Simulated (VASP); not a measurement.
Computed with PBEsol GGA, VASP's PBE PAW potentials (set 64) (plane waves; VASP 6.6.1).

VASP ran on this input.

POSCAR:
```
Li2S
1
    0.0000000000     2.8284777697     2.8284777697
    2.8284777697     0.0000000000     2.8284777697
    2.8284777697     2.8284777697     0.0000000000
Li S
2 1
Direct
  0.2500000000   0.2500000000   0.2500000000
  0.7500000000   0.7500000000   0.7500000000
  0.0000000000   0.0000000000   0.0000000000
```

### INCAR
```
PREC = Accurate
SIGMA = 0.05   ! width (eV)
ICHARG = 11   ! fixed density
LCHARG = .False.
LASPH = .True.   ! aspherical one-centre terms
LWAVE = .False.
GGA = PS
SYSTEM = Li2S
ISMEAR = 0   ! Gaussian
EDIFF = 1E-7   ! SCF stop (eV)
LREAL = .False.   ! projection in real space or not
LORBIT = 11   ! lm-projected
NELM = 100   ! most electronic steps
ALGO = Normal   ! blocked Davidson
ENCUT = 520   ! plane-wave cut-off (eV)
```

### KPOINTS
```
k-points along high-symmetry lines
15
Line-mode
Reciprocal
  0.000000   0.000000   0.000000 ! GAMMA
  0.500000   0.000000   0.500000 ! X

  0.500000   0.000000   0.500000 ! X
  0.625000   0.250000   0.625000 ! U

  0.375000   0.375000   0.750000 ! K
  0.000000   0.000000   0.000000 ! GAMMA

  0.000000   0.000000   0.000000 ! GAMMA
  0.500000   0.500000   0.500000 ! L

  0.500000   0.500000   0.500000 ! L
  0.500000   0.250000   0.750000 ! W

  0.500000   0.250000   0.750000 ! W
  0.500000   0.000000   0.500000 ! X
```

POTCAR, in this order: Li_sv S (PBE.64 set). Program: vasp_std. Read from the step before: CHGCAR.

What VASP printed:

**OSZICAR**
```
       N       E                     dE             d eps       ncg     rms          rms(c)
DAV:   1     0.381369920829E+02    0.38137E+02   -0.56560E+03  1808   0.117E+03
DAV:   2    -0.607827288457E+01   -0.44215E+02   -0.41838E+02  2236   0.195E+02
DAV:   3    -0.115035926735E+02   -0.54253E+01   -0.54085E+01  3206   0.554E+01
DAV:   4    -0.117455326809E+02   -0.24194E+00   -0.24176E+00  2554   0.122E+01
DAV:   5    -0.117511093423E+02   -0.55767E-02   -0.55760E-02  2780   0.171E+00
DAV:   6    -0.117512251063E+02   -0.11576E-03   -0.11576E-03  2660   0.203E-01
DAV:   7    -0.117512280045E+02   -0.28982E-05   -0.28982E-05  2880   0.256E-02
DAV:   8    -0.117512280704E+02   -0.65869E-07   -0.65873E-07  2682   0.339E-03
   1 F= -.11751228E+02 E0= -.11751228E+02  d E =-.188897E-26
```

File OUTCAR:
```
 val. band max:        1.5482840914   @ k =   0.0000   0.0000   0.0000

 cond. band min:       4.7523920198   @ k =   0.5000   0.0000   0.5000



 k-point     1 :       0.0000    0.0000    0.0000
  band No.  band energies     occupation
      1     -41.9137      2.00000
      2     -41.8638      2.00000
      3      -9.5284      2.00000
      4       1.5483      2.00000
      5       1.5483      2.00000
      6       1.5483      2.00000
      7       5.7656      0.00000
      8       7.7058      0.00000
      9       7.7058      0.00000
     10       7.7058      0.00000

 k-point     2 :       0.0357    0.0000    0.0357
  band No.  band energies     occupation
      1     -41.9134      2.00000
      2     -41.8640      2.00000
      3      -9.5217      2.00000
      4       1.4980      2.00000
      5       1.5223      2.00000
      6       1.5223      2.00000
      7       5.8260      0.00000
      8       7.7168      0.00000
      9       7.7508      0.00000
     10       7.7508      0.00000

 k-point     3 :       0.0714    0.0000    0.0714
  band No.  band energies     occupation
      1     -41.9127      2.00000
      2     -41.8646      2.00000
      3      -9.5020      2.00000
      4       1.3581      2.00000
      5       1.4477      2.00000
      6       1.4477      2.00000
      7       5.9897      0.00000
      8       7.7492      0.00000
      9       7.8827      0.00000
     10       7.8827      0.00000

 k-point     4 :       0.1071    0.0000    0.1071
  band No.  band energies     occupation
      1     -41.9117      2.00000
      2     -41.8655      2.00000
      3      -9.4700      2.00000
      4       1.1543      2.00000
      5       1.3326      2.00000
      6       1.3326      2.00000
      7       6.2090      0.00000
      8       7.8019      0.00000
      9       8.0929      0.00000
     10       8.0930      0.00000

 k-point     5 :       0.1429    0.0000    0.1429
  band No.  band energies     occupation
...
```

The density is held fixed in this step, so its total energy and stress have no physical meaning.

The compound is Li2S in the antifluorite structure. It was relaxed first.
